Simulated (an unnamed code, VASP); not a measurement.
# Cross-check of H3C4 (liquid 1,3,5-triphenylbenzene at 473 K) between VASP and the unnamed code, part 2 of 2

Wanted: the spread between two codes on one cell, functional and k mesh. Of the first pair: The structure shown is the start of the unnamed-code relaxation below; VASP solves that cell, so the two are compared at the walk's first step.

VASP 6.6.1 and the unnamed code.

So far. Step 3 (VASP: single point, RPBE with D3(BJ), start cell, pair …): The run ends at a pressure of 3.68 GPa, with forces up to 4.8 eV/Å.

### Step 4. Side by side

Known differences besides the potentials themselves: the cutoff is 420 eV in the unnamed code and 520 eV in VASP (PREC = Accurate, projectors in real space); the unnamed code makes its cores anew for this functional, VASP keeps those of its PBE data sets. Total energies have different zeros and are not compared.

Forces on 10 of the 126 atoms, those with the largest forces and the largest differences (eV/Å; atoms numbered as in POSCAR):

| atom | unnamed code x, y, z | VASP x, y, z |
| --- | --- | --- |
| C11 | -1.141, 1.335, 0.967 | -1.128, 1.293, 0.942 |
| C21 | -0.775, 1.186, -3.808 | -0.750, 1.211, -3.815 |
| C22 | -1.864, -3.422, 1.636 | -1.862, -3.423, 1.667 |
| C23 | 1.253, 3.192, -2.524 | 1.260, 3.184, -2.489 |
| C29 | 1.300, -3.114, -0.343 | 1.284, -3.062, -0.352 |
| C33 | 0.473, -4.532, -1.147 | 0.463, -4.522, -1.139 |
| C51 | 1.981, 0.977, -4.229 | 1.999, 1.013, -4.230 |
| C52 | -0.826, 0.097, 3.866 | -0.842, 0.096, 3.892 |
| C63 | 1.720, -0.546, -3.676 | 1.725, -0.515, -3.680 |
| C68 | 0.852, 0.309, -0.159 | 0.851, 0.324, -0.114 |

The forces differ by 15 meV/Å r.m.s., which is 1.2 % of the r.m.s. force of 1.242 eV/Å (both taken over all components).

### Step 5. The unnamed code: relaxation, RPBE with D3(BJ)

This run makes the geometry at which the two programs are then compared. The cell compared in this pair holds 1278.63 Å³, against 1481.95 Å³ for the pair before.

The structure compared here is the end of the unnamed-code relaxation.

This is the run of step 2 again, met here at its other cell.

### Step 6. VASP: single point, RPBE with D3(BJ), relaxed cell, pair 2

The same cell, functional, mesh and smearing now go to VASP, with its own data sets.

The input, INCAR:

```
SYSTEM = H3C4
PREC = Accurate
ENCUT = 600
EDIFF = 1E-06
NELM = 120
ISMEAR = -1
SIGMA = 0.05
LREAL = Auto
ALGO = Normal
GGA = RP
IVDW = 12
NBANDS = 272
LORBIT = 11
LWAVE = .FALSE.
LCHARG = .FALSE.
ISIF = 2
LASPH = .TRUE.
GGA_COMPAT = .FALSE.
EFERMI = MIDGAP
NCORE = 4
```

The input, POSCAR:

```
H3C4
1.0
   10.4984530000      0.6407690000      0.3306850000
    0.6407690000     11.2310300000      0.0526510000
    0.3306850000      0.0526510000     10.8926990000
C H
72 54
Direct
    0.9595900000      0.3074300000      0.1817300000
    0.9371300000      0.2477600000      0.0750700000
    0.9543100000      0.3018700000      0.9601600000
    0.9953900000      0.4155700000      0.9525500000
    0.0182500000      0.4749700000      0.0592500000
    0.9993600000      0.4223800000      0.1756500000
    0.0158500000      0.4883200000      0.2891200000
    0.9360300000      0.4750400000      0.3949400000
    0.9479600000      0.5391800000      0.5023700000
    0.8616800000      0.5243700000      0.6123200000
    0.8187400000      0.4127600000      0.6386000000
    0.7358400000      0.3975900000      0.7407800000
    0.6918800000      0.4939300000      0.8180200000
    0.7340500000      0.6054300000      0.7931500000
    0.8187600000      0.6203300000      0.6918400000
    0.0407500000      0.6189000000      0.5024800000
    0.1214000000      0.6346300000      0.3975700000
    0.2181000000      0.7199100000      0.3977800000
    0.2522900000      0.7798500000      0.2890800000
    0.3420500000      0.8615900000      0.2877300000
    0.4003000000      0.8854500000      0.3950300000
    0.3675400000      0.8259700000      0.5035400000
    0.2774500000      0.7443800000      0.5053200000
    0.1080700000      0.5683600000      0.2917400000
    0.6359000000      0.9936900000      0.6018000000
    0.7354900000      0.9549500000      0.5158200000
    0.7746600000      0.0329100000      0.4239700000
    0.7147000000      0.1503900000      0.4204000000
    0.6159700000      0.1892100000      0.5071200000
    0.5741000000      0.1115300000      0.5989000000
[... 90 atom lines left out ...]
    0.2940700000      0.3793300000      0.5390600000
    0.1273500000      0.3236700000      0.6888600000
    0.0034900000      0.1544000000      0.6456800000
    0.0452900000      0.0473800000      0.4457700000
    0.2077600000      0.1068600000      0.2930900000
    0.3806900000      0.4535500000      0.3859800000
```

The input, KPOINTS:

```
Automatic mesh
0
Gamma
1 1 1
0 0 0
```

PAW data sets: C and H (PBE family, release 64).

Command:

```console
mpirun -np 16 vasp_gam
```

Numbers of over 12 decimals in the logs are rounded to 6 here.

Output:

```text
[banner, memory and clock lines left out]
running   16 mpi-ranks, on    1 nodes
[...]
[... a notice as in an earlier step ...]

 LDA part: xc-table for (Slater+PW92), standard interpolation
 POSCAR, INCAR and KPOINTS ok, starting setup
[...]
entering main loop
       N       E                     dE             d eps       ncg     rms          rms(c)
DAV:   1     0.236980313045E+04    0.23698E+04   -0.19180E+05   552   0.131E+03
DAV:   2    -0.618356242661E+03   -0.29882E+04   -0.28034E+04   680   0.287E+02
DAV:   3    -0.886670847114E+03   -0.26831E+03   -0.26506E+03   680   0.846E+01
DAV:   4    -0.893367013962E+03   -0.66962E+01   -0.66744E+01   680   0.151E+01
[...]
DAV:  15    -0.821776714076E+03    0.28138E-04   -0.54367E-05   616   0.156E-02    0.120E-02
DAV:  16    -0.821776703567E+03    0.10508E-04   -0.14432E-05   624   0.117E-02    0.458E-03
DAV:  17    -0.821776702735E+03    0.83261E-06   -0.58567E-06   688   0.664E-03
   1 F= -.85049290E+03 E0= -.85049290E+03  d E =-.630762E-13
```

Parts of OUTCAR (step 6):

```text
  FREE ENERGIE OF THE ION-ELECTRON SYSTEM (eV)
  ---------------------------------------------------
  free  energy   TOTEN  =      -850.4928995905 eV

  energy  without entropy=     -850.4928995905  energy(sigma->0) =     -850.49289959
```

The run ends at a pressure of -0.07 GPa, with forces up to 0.047 eV/Å.

### Step 7. Comparison

What differs besides the data sets and the points named for the pairs above, as far as they apply: the cutoff is 420 eV in the unnamed code and 600 eV in VASP (PREC = Accurate, projectors in real space). Total energies have different zeros and are not compared.

The two programs side by side:

| quantity | unnamed code | VASP | difference |
| --- | --- | --- | --- |
| pressure (GPa) | 0.01 | -0.07 | +0.07 |
| gap on the k mesh (eV) | 3.271 | 3.269 | +0.002 |

The largest component of a force difference here is 40 meV/Å. A gap on the mesh is an upper bound, since the band edges may lie between its points.

### Step 8. Summary of results

| Property | Result |
| --- | --- |
| r.m.s. force difference (single point, RPBE with D3(BJ), start cell, pair 1) | 1.2 % of the r.m.s. force |
| r.m.s. force difference (single point, RPBE with D3(BJ), relaxed cell, pair 2) | 15 meV/Å |

**Reading.** The r.m.s. force difference is 15 meV/Å (single point, RPBE with D3(BJ), relaxed cell, pair 2), beyond the 12 meV/Å picked in this series as the mark of a large difference. What causes the difference of the single point, RPBE with D3(BJ), relaxed cell, pair 2 pair stays open here. How closely two codes agree says nothing of how well the functional describes the real material.

[Lines on the potential files, build, host, timing and source positions are cut from VASP's logs without a mark.]

[Logs are printed without paths, hosts, clocks, repeated set-up lines and the standing remarks that a program may print on its own settings, such as how far it seeks lower states.]

[Hosts, paths, dates, database ids (printed as entryN), source tags and the programs' standing remarks are cut or masked in the printed files.]

[VASP runs that did not converge can be left out without a line of their own.]
